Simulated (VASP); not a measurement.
Input of a VASP 6.6.1 run:

INCAR

```
SYSTEM = AlSi2
PREC = Accurate
ENCUT = 520
EDIFF = 1E-6
ISMEAR = 0
SIGMA = 0.1
LREAL = .FALSE.
LASPH = .TRUE.
NELM = 100
ALGO = Normal
ISIF = 2
LWAVE = .FALSE.
LCHARG = .FALSE.
LDIPOL = .TRUE.
IDIPOL = 3
DIPOL = 0.5 0.5 0.291
GGA = PE
NBANDS = 12
```

File KPOINTS:

```
regular mesh
0
G
  12 12 1
  0 0 0
```

POSCAR

```
AlSi2
1.0
    4.3608430623      0.0000000000      0.0000000000
   -2.1804215311      3.7766008739      0.0000000000
    0.0000000000      0.0000000000     25.3059724000
Al Si
1 2
Direct
    0.0000000000      0.0000000000      0.3056755465
    0.3333333333      0.6666666667      0.2842824952
    0.6666666667      0.3333333333      0.2842824952
```

Potentials or basis: VASP PAW PBE potentials, release 64 (Al, Si).

Launch:

```bash
$ cat potpaw_PBE.64/Al/POTCAR potpaw_PBE.64/Si/POTCAR > POTCAR
$ mpirun -np 1 vasp_std > vasp.out
```

Q: What does it give for the largest force?

A: 0.003 eV/Å.

Q: Predict the band gap on the k mesh.

A: None (metal or under the smearing width).

Forces in eV/Å, atoms in the order of the input:
```
Al   0.000  0.000 -0.003
Si   0.000  0.000  0.002
Si   0.000  0.000  0.002
```

Cost: the PBE single point behind this (3 atoms in its input) took 1.9 min of wall time on one MPI rank of Intel Xeon 6975P-C (Granite Rapids). The host was shared, so the time is rough.
